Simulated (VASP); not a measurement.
Method: RPBE GGA, VASP's PBE PAW potentials (set 64) (plane waves; VASP 6.6.1).

VASP ran on this input.

File KPOINTS:
```
Automatic mesh
0
Gamma
12 12 12
0 0 0
```

### INCAR
```
# general
SYSTEM   =  HgS
PREC     =  Accurate
ENCUT    =  520
LREAL    =  F
LASPH    =  T

# electronic loop
EDIFF    =  1E-7
NELM     =  100
ALGO     =  Normal
LMAXMIX  =  6

# smearing
ISMEAR   =  -5

# functional
GGA      =  RP

# ions
ISIF     =  2

# output
LWAVE    =  F
LCHARG   =  T
LORBIT   =  11
NEDOS    =  601
```

File POSCAR:
```
HgS
1
    0.0000000000     3.0422167235     3.0422167235
    3.0422167235     0.0000000000     3.0422167235
    3.0422167235     3.0422167235     0.0000000000
Hg S
1 1
Direct
  0.0000000000   0.0000000000   0.0000000000
  0.2500000000   0.2500000000   0.2500000000
```

POTCAR, in this order: Hg S (PBE.64 set). Program: vasp_std.

Output

### OSZICAR
```
       N       E                     dE             d eps       ncg     rms          rms(c)
DAV:   1     0.116972719616E+03    0.11697E+03   -0.86686E+03  1888   0.123E+03
DAV:   2     0.102758789449E+01   -0.11595E+03   -0.11005E+03  2107   0.285E+02
DAV:   3    -0.427653814486E+01   -0.53041E+01   -0.52794E+01  2262   0.625E+01
DAV:   4    -0.432018824599E+01   -0.43650E-01   -0.43642E-01  2107   0.594E+00
DAV:   5    -0.432088754229E+01   -0.69930E-03   -0.69928E-03  2257   0.747E-01    0.880E+00
DAV:   6    -0.387251574983E+01    0.44837E+00   -0.93788E-01  2758   0.144E+01    0.691E+00
DAV:   7    -0.387072933880E+01    0.17864E-02   -0.17553E-01  1952   0.341E+00    0.341E+00
DAV:   8    -0.387144998967E+01   -0.72065E-03   -0.18386E-02  2052   0.195E+00    0.287E-01
DAV:   9    -0.387127479149E+01    0.17520E-03   -0.26357E-03  2212   0.825E-01    0.839E-02
DAV:  10    -0.387147001655E+01   -0.19523E-03   -0.36858E-04  1922   0.195E-01    0.872E-02
DAV:  11    -0.387154472954E+01   -0.74713E-04   -0.83850E-05  1987   0.981E-02    0.474E-02
DAV:  12    -0.387156070387E+01   -0.15974E-04   -0.54209E-05  1962   0.694E-02    0.113E-02
DAV:  13    -0.387156174813E+01   -0.10443E-05   -0.29960E-06  2282   0.153E-02    0.427E-03
DAV:  14    -0.387156222644E+01   -0.47830E-06   -0.90402E-07  1927   0.701E-03    0.188E-03
DAV:  15    -0.387156224073E+01   -0.14292E-07   -0.91455E-08  1838   0.247E-03
   1 F= -.38715622E+01 E0= -.38715622E+01  d E =0.000000E+00
```

### OUTCAR
```
------------------------ aborting loop because EDIFF is reached ----------------------------------------
  FORCE on cell =-STRESS in cart. coord.  units (eV):
  Direction    XX          YY          ZZ          XY          YZ          ZX
  --------------------------------------------------------------------------------------
  Total        0.0039154      0.0039154      0.0039154      0.0000000      0.0000000      0.0000000
  in kB        0.1113991      0.1113991      0.1113991      0.0000000      0.0000000      0.0000000
  external PRESSURE =       0.1113991 kB  Pullay stress =       0.0000000 kB
  volume of cell :       56.31
      direct lattice vectors                 reciprocal lattice vectors
     0.000000000  3.042216724  3.042216724    -0.164353840  0.164353840  0.164353840
     3.042216724  0.000000000  3.042216724     0.164353840 -0.164353840  0.164353840
     3.042216724  3.042216724  0.000000000     0.164353840  0.164353840 -0.164353840
  FREE ENERGIE OF THE ION-ELECTRON SYSTEM (eV)
  ---------------------------------------------------
  free  energy   TOTEN  =        -3.8715622407 eV

  energy  without entropy=       -3.8715622407  energy(sigma->0) =       -3.87156224

 total charge

# of ion       s       p       d       tot
------------------------------------------
    1        0.661   0.336   9.413  10.410
    2        1.350   2.298   0.000   3.647
--------------------------------------------------
tot          2.011   2.634   9.413  14.058
```
(Selected blocks of OUTCAR.)

For a metal the tetrahedron method with Blöchl corrections gives inexact stress and forces.

The compound is HgS in the zinc blende structure, metacinnabar; cinnabar is the stable form. It was relaxed first, which changed the volume by +13 %.
